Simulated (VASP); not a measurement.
Method: PBEsol GGA, VASP's PBE PAW potentials (set 64) (plane waves; VASP 6.6.1).

The input files of a VASP run:

INCAR:
```
! general
SYSTEM  = Al2CdS4
PREC    = Accurate
ENCUT   = 300
LREAL   = .FALSE.
LASPH   = .TRUE.

! electronic loop
EDIFF   = 1E-6
NELM    = 100
ALGO    = Normal
LMAXMIX = 4

! smearing
ISMEAR  = 0
SIGMA   = 0.01

! functional
GGA     = PS

! ions
ISIF    = 2

! output
LWAVE   = .FALSE.
LCHARG  = .FALSE.
```

### POSCAR
```
Al2CdS4
1
   -2.7948550000     2.7948550000     5.0860700000
    2.7948550000    -2.7948550000     5.0860700000
    2.7948550000     2.7948550000    -5.0860700000
Al Cd S
2 1 4
Direct
  0.7500000000   0.2500000000   0.5000000000
  0.5000000000   0.5000000000   0.0000000000
  0.0000000000   0.0000000000   0.0000000000
  0.6011000000   0.1455900000   0.0151900000
  0.8544100000   0.8696000000   0.4555100000
  0.1304000000   0.5859100000   0.9848100000
  0.4140900000   0.3989000000   0.5444900000
```

### KPOINTS
```
Automatic mesh
0
Gamma
6 6 6
0 0 0
```

POTCAR, in this order: Al Cd S (PBE.64 set). Program: vasp_std.

The run wrote:

### OUTCAR
```
 ion  position               nearest neighbor table
   1  0.750  0.250  0.500-   7 2.26   6 2.26   5 2.26   4 2.26
   2  0.500  0.500  0.000-   7 2.26   6 2.26   5 2.26   4 2.26
   3  0.000  0.000  0.000-   4 2.55   7 2.55   6 2.55   5 2.55
   4  0.601  0.146  0.015-   1 2.26   2 2.26   3 2.55
   5  0.854  0.870  0.456-   1 2.26   2 2.26   3 2.55
   6  0.130  0.586  0.985-   1 2.26   2 2.26   3 2.55
   7  0.414  0.399  0.544-   1 2.26   2 2.26   3 2.55
  LATTYP: Found a body centered tetragonal cell.
 ALAT       =     5.5897100000
 C/A-ratio  =     1.8197974492
 Subroutine PRICEL returns:
 Original cell was already a primitive cell.
 Subroutine GETGRP returns: Found  4 space group operations
The static configuration has the point symmetry S_4 .
The dynamic configuration has the point symmetry S_4 .
 Subroutine INISYM returns: Found  4 space group operations
 Subroutine IBZKPT returns following result:
 Found     36 irreducible k-points:

 Following reciprocal coordinates:
            Coordinates               Weight
  0.000000  0.000000  0.000000      1.000000
  0.166667  0.000000  0.000000      8.000000
  0.333333  0.000000  0.000000      8.000000
  0.500000  0.000000  0.000000      4.000000
  0.166667  0.166667  0.000000      8.000000
  0.333333  0.166667 -0.000000      8.000000
 -0.333333 -0.166667  0.500000      8.000000
  0.500000  0.166667  0.000000      8.000000
  0.500000 -0.166667 -0.333333      8.000000
 -0.333333  0.166667  0.000000      8.000000
  0.333333 -0.166667 -0.166667      8.000000
 -0.166667  0.166667  0.000000      4.000000
  0.333333  0.333333  0.000000      8.000000
  0.500000  0.333333  0.000000      8.000000
  0.500000 -0.333333 -0.166667      8.000000
 -0.333333  0.333333  0.000000      4.000000
  0.500000  0.500000  0.000000      2.000000
  0.166667  0.166667  0.166667      8.000000
...
```

OSZICAR:
```
       N       E                     dE             d eps       ncg     rms          rms(c)
DAV:   1     0.176702696586E+03    0.17670E+03   -0.14065E+04  1808   0.935E+02
DAV:   2    -0.229758214395E+02   -0.19968E+03   -0.19653E+03  2261   0.232E+02
DAV:   3    -0.351135905655E+02   -0.12138E+02   -0.12115E+02  2175   0.629E+01
DAV:   4    -0.353027534404E+02   -0.18916E+00   -0.18895E+00  2376   0.823E+00
DAV:   5    -0.353066620934E+02   -0.39087E-02   -0.39074E-02  2311   0.114E+00    0.124E+01
DAV:   6    -0.337244857449E+02    0.15822E+01   -0.34434E+00  2507   0.215E+01    0.966E+00
DAV:   7    -0.336170525271E+02    0.10743E+00   -0.18556E+00  2347   0.749E+00    0.453E+00
DAV:   8    -0.336094025034E+02    0.76500E-02   -0.31674E-01  2138   0.535E+00    0.112E+00
DAV:   9    -0.336031000565E+02    0.63024E-02   -0.61930E-02  2158   0.276E+00    0.269E-01
DAV:  10    -0.336027127100E+02    0.38735E-03   -0.43732E-03  2274   0.522E-01    0.162E-01
DAV:  11    -0.336027352862E+02   -0.22576E-04   -0.73443E-04  2308   0.176E-01    0.795E-02
DAV:  12    -0.336027333627E+02    0.19234E-05   -0.78291E-05  2231   0.694E-02    0.368E-02
DAV:  13    -0.336027465280E+02   -0.13165E-04   -0.45629E-05  2254   0.406E-02    0.199E-02
DAV:  14    -0.336027444331E+02    0.20948E-05   -0.62853E-06  2224   0.198E-02    0.122E-02
DAV:  15    -0.336027447648E+02   -0.33163E-06   -0.51358E-06  1918   0.108E-02
   1 F= -.33602745E+02 E0= -.33602745E+02  d E =-.197689E-19
```

### OUTCAR
```
------------------------ aborting loop because EDIFF is reached ----------------------------------------
  FORCE on cell =-STRESS in cart. coord.  units (eV):
  Direction    XX          YY          ZZ          XY          YZ          ZX
  --------------------------------------------------------------------------------------
  Total       -0.6578071     -0.6578071     -0.6214338      0.0000002      0.0000000      0.0000000
  in kB       -6.6320573     -6.6320573     -6.2653392      0.0000016      0.0000000      0.0000000
  external PRESSURE =      -6.5098180 kB  Pullay stress =       0.0000000 kB
  volume of cell :      158.91
      direct lattice vectors                 reciprocal lattice vectors
    -2.794855000  2.794855000  5.086070000     0.000000000  0.178900158  0.098307731
     2.794855000 -2.794855000  5.086070000     0.178900158  0.000000000  0.098307731
     2.794855000  2.794855000 -5.086070000     0.178900158  0.178900158  0.000000000
 POSITION                                       TOTAL-FORCE (eV/Angst)
 -----------------------------------------------------------------------------------
      0.00000      2.79486      2.54304        -0.000000      0.000000     -0.000000
      0.00000      0.00000      5.08607        -0.000000      0.000000     -0.000000
      0.00000      0.00000      0.00000        -0.000000      0.000000      0.000000
     -1.23063      1.31554      3.72046        -0.178790      0.018074     -0.010700
      1.31554      1.23063      6.45168         0.018074      0.178790      0.010700
      4.02549      1.47932     -1.36561         0.178790     -0.018074     -0.010700
      1.47932      1.56422      1.36561        -0.018074     -0.178790      0.010700
 -----------------------------------------------------------------------------------
    total drift:                               -0.000014     -0.000015     -0.000013
  FREE ENERGIE OF THE ION-ELECTRON SYSTEM (eV)
  ---------------------------------------------------
  free  energy   TOTEN  =       -33.6027447648 eV

  energy  without entropy=      -33.6027447648  energy(sigma->0) =      -33.60274476
```
(Selected blocks of OUTCAR.)

At this cut-off the stress carries a Pulay error, which pulls relaxed volumes low.

The structure comes from a computed database's Al2CdS4 entry (I-4); how it stands against other phases isn't given here. The cell was not relaxed at this level.
